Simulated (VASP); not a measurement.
A convergence study with VASP on TlBr (CsCl type): one setting is varied, all else stays as given below, so the limit is that of these other settings. Each run relaxes cell and ions from the cell shown.

```
TlBr
1.0
    3.99000     0.00000     0.00000
    0.00000     3.99000     0.00000
    0.00000     0.00000     3.99000
Tl Br
1 1
Cartesian
  0.00000   0.00000   0.00000
  1.99500   1.99500   1.99500
```

These are PBE GGA, VASP's PBE PAW potentials (set 64) (plane waves; VASP) values and carry that method's errors. The tightest run used: 550 eV cut-off, 11×11×11 Γ-centred mesh, Gaussian smearing of 0.050 eV, potentials Tl_d Br.

Gaps are read on the run's mesh, which can miss a band edge.

```tsv
setting	relaxed volume (Å³/atom)	E (eV/atom)	gap on the mesh (eV)	irreducible k-points
2×2×2 mesh	37.757	-2.5951	2.121	4
3×3×3 mesh	33.076	-2.7671	3.580	4
4×4×4 mesh	33.372	-2.7676	2.000	10
```

Q: These are the cheaper rows. Estimate the results at 11×11×11 mesh, and how far the last row shown lies from them.

A: 
| quantity | tightest run | last row shown is off by |
|---|---|---|
| relaxed volume (Å³/atom) | 33.208 | 0.164 |
| E (eV/atom) | -2.7724 | 0.0048 |
| gap on the mesh (eV) | 2.155 | -0.155 |

The gap's difference is mostly a miss of the 11×11×11 mesh, not of the 4×4×4 one: an odd Γ-centred mesh has no points on the zone boundary, where the even mesh finds the smaller gap. The denser mesh is thus not the better one for the gap.

Left out are rungs that failed or repeat a setting and relaxations that didn't move; long series are thinned to 24 rows.

The compound is TlBr in the CsCl type structure.
